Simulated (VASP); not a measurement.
All values below come from PBE GGA, VASP's PBE PAW potentials (set 64) (plane waves; VASP 6.6.1).

VASP input:

File KPOINTS:
```
k-points along high-symmetry lines
10
Line-mode
Reciprocal
  0.000000   0.000000   0.000000 ! GAMMA
  0.000000   0.500000   0.000000 ! X

  0.000000   0.500000   0.000000 ! X
  0.500000   0.500000   0.000000 ! M

  0.500000   0.500000   0.000000 ! M
  0.000000   0.000000   0.000000 ! GAMMA

  0.000000   0.000000   0.000000 ! GAMMA
  0.000000   0.000000   0.500000 ! Z

  0.000000   0.000000   0.500000 ! Z
  0.000000   0.500000   0.500000 ! R

  0.000000   0.500000   0.500000 ! R
  0.500000   0.500000   0.500000 ! A

  0.500000   0.500000   0.500000 ! A
  0.000000   0.000000   0.500000 ! Z

  0.000000   0.500000   0.000000 ! X
  0.000000   0.500000   0.500000 ! R

  0.500000   0.500000   0.000000 ! M
  0.500000   0.500000   0.500000 ! A
```

POSCAR:
```
FePt
1.0
  2.7288911843   0.0000000000   0.0000000000
  0.0000000000   2.7288911843   0.0000000000
  0.0000000000   0.0000000000   3.7587240234
Fe Pt
1 1
direct
  0.0000000000   0.0000000000   0.0000000000
  0.5000000000   0.5000000000   0.5000000000
```

**INCAR**
```
SYSTEM = FePt
PREC = Accurate
ENCUT = 520
EDIFF = 1E-7
NELM = 100
ALGO = Normal
LREAL = .FALSE.
LASPH = .TRUE.
ISMEAR = 0
SIGMA = 0.05
GGA = PE
LMAXMIX = 6
ISPIN = 2
MAGMOM = 2.9 0.3
LORBIT = 11
LWAVE = .FALSE.
LCHARG = .FALSE.
ICHARG = 11
```

POTCAR, in this order: Fe Pt (PBE.64 set). Program: vasp_std. Read from the step before: CHGCAR.

Output

OSZICAR:
```
       N       E                     dE             d eps       ncg     rms          rms(c)
DAV:   1     0.937392390133E+02    0.93739E+02   -0.88590E+03  5536   0.134E+03
DAV:   2    -0.106715739089E+02   -0.10441E+03   -0.93342E+02  5547   0.256E+02
DAV:   3    -0.138687701035E+02   -0.31972E+01   -0.31231E+01  6723   0.542E+01
DAV:   4    -0.139016100223E+02   -0.32840E-01   -0.32820E-01  6525   0.470E+00
DAV:   5    -0.139025775991E+02   -0.96758E-03   -0.96754E-03  7034   0.884E-01
DAV:   6    -0.139026235990E+02   -0.46000E-04   -0.45999E-04  7214   0.155E-01
DAV:   7    -0.139026251707E+02   -0.15717E-05   -0.15712E-05  7257   0.275E-02
DAV:   8    -0.139026252529E+02   -0.82202E-07   -0.82009E-07  5944   0.488E-03
   1 F= -.13902625E+02 E0= -.13901848E+02  d E =-.155443E-02  mag=     3.2718
```

OUTCAR:
```



 magnetization (x)

# of ion       s       p       d       tot
------------------------------------------
    1        0.018   0.006   3.001   3.025
    2       -0.016  -0.039   0.448   0.392
--------------------------------------------------
tot          0.001  -0.033   3.449   3.417
```
(Selected blocks of OUTCAR.)

**OUTCAR**
```
 val. band max:        8.7546852599   @ k =   0.4444   0.4444   0.5000

 cond. band min:       8.7659124475   @ k =   0.0000   0.0000   0.3889



 spin component 1

 k-point     1 :       0.0000    0.0000    0.0000
  band No.  band energies     occupation
      1      -0.9693      1.00000
      2       2.2554      1.00000
      3       2.4370      1.00000
      4       5.1144      1.00000
      5       5.1144      1.00000
      6       5.5765      1.00000
      7       6.3973      1.00000
      8       6.5366      1.00000
      9       7.9796      1.00000
     10       8.0749      1.00000
     11       8.0749      1.00000
     12      10.6651      0.00000
     13      17.9456      0.00000
     14      20.1883      0.00000
     15      20.1883      0.00000

 k-point     2 :       0.0000    0.0556    0.0000
  band No.  band energies     occupation
      1      -0.8890      1.00000
      2       2.3018      1.00000
      3       2.4879      1.00000
      4       5.0821      1.00000
      5       5.1368      1.00000
      6       5.5986      1.00000
      7       6.3786      1.00000
      8       6.5358      1.00000
      9       7.8034      1.00000
     10       7.9070      1.00000
     11       8.0549      1.00000
     12      11.0111      0.00000
     13      17.8931      0.00000
     14      19.7406      0.00000
     15      20.3364      0.00000

 k-point     3 :       0.0000    0.1111    0.0000
  band No.  band energies     occupation
      1      -0.6532      1.00000
      2       2.4203      1.00000
      3       2.6547      1.00000
      4       4.9870      1.00000
      5       5.2030      1.00000
      6       5.6558      1.00000
      7       6.3252      1.00000
      8       6.5419      1.00000
      9       7.2390      1.00000
     10       7.7049      1.00000
     11       7.9952      1.00000
     12      11.8013      0.00000
     13      17.6137      0.00000
     14      18.8355      0.00000
...
```

The density is held fixed in this step, so its total energy and stress have no physical meaning. The occupations and moments are summed over the k-points of the path alone, not over a mesh of the whole zone, so the moments are only rough. FePt is a metal: the small distance between the printed band edges comes from the sparse k-points and is no gap. Unless said otherwise, spin-orbit coupling is left out, though it shifts the bands of the heavy elements here.

The compound is FePt in the L1_0 structure. It was relaxed first.
